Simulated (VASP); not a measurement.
All values below come from LDA (Ceperley-Alder, Perdew-Zunger), VASP's LDA PAW potentials (set 64) (plane waves; VASP).

VASP input:

File POSCAR:
```
MnF2
1
    4.6282091534    -0.0000000000     0.0000000000
   -0.0000000000     4.6282091534     0.0000000000
    0.0000000000     0.0000000000     3.1530953773
Mn F
2 4
Direct
  0.0000000000   1.0000000000   0.0000000000
  0.5000000000   0.5000000000   0.5000000000
  0.3011757447   0.3011757447   0.0000000000
  0.8011757447   0.1988242553   0.5000000000
  0.1988242553   0.8011757447   0.5000000000
  0.6988242553   0.6988242553   0.0000000000
```

File KPOINTS:
```
Automatic mesh
0
Gamma
5 5 7
0 0 0
```

INCAR:
```
! general
SYSTEM   =  MnF2
PREC     =  Accurate
ENCUT    =  620
LREAL    =  F
LASPH    =  T

! electronic loop
EDIFF    =  1E-6
NELM     =  100
ALGO     =  Normal
LMAXMIX  =  4

! smearing
ISMEAR   =  0
SIGMA    =  0.05

! spin
ISPIN    =  2
MAGMOM   =  4.4 -4.4 -0.0 2*0.0 -0.0

! ions
IBRION   =  2
NSW      =  40
ISIF     =  3
EDIFFG   =  -0.02
PSTRESS  =  100

! output
LWAVE    =  F
LCHARG   =  F
LORBIT   =  10
```

POTCAR, in this order: Mn_pv F (LDA.64 set). Program: vasp_std.

### Question
Predict the energy per atom (σ→0, without the pV term) and the cell moment.

### Answer

```json
{
 "energy per atom (σ→0)": "-6.960 eV/atom",
 "cell_moment": "0.00 μB"
}
```

File OSZICAR:
```
...
DAV:   8    -0.416212598427E+02    0.13716E+00   -0.33833E-01  3320   0.541E+00    0.387E+00
DAV:   9    -0.417598980846E+02   -0.13864E+00   -0.79052E-02  3784   0.312E+00    0.838E-01
DAV:  10    -0.417614592143E+02   -0.15611E-02   -0.12175E-02  3200   0.752E-01    0.154E-01
DAV:  11    -0.417615188427E+02   -0.59628E-04   -0.28081E-04  3712   0.145E-01    0.717E-02
DAV:  12    -0.417615272632E+02   -0.84205E-05   -0.51811E-05  3424   0.549E-02    0.246E-02
DAV:  13    -0.417615305637E+02   -0.33005E-05   -0.72310E-06  2920   0.249E-02    0.122E-02
DAV:  14    -0.417615303038E+02    0.25991E-06   -0.14722E-06  1736   0.883E-03
   1 F= -.37545997E+02 E0= -.37545997E+02  d E =-.375460E+02  mag=    -0.0000
```

The compound is MnF2 in the rutile structure. It was relaxed first under an external pressure of 10 GPa. With PSTRESS set, F and E0 in the last line of OSZICAR include the pV term and so are enthalpies; the energy per atom comes from the total energy without it, as in the DAV lines.
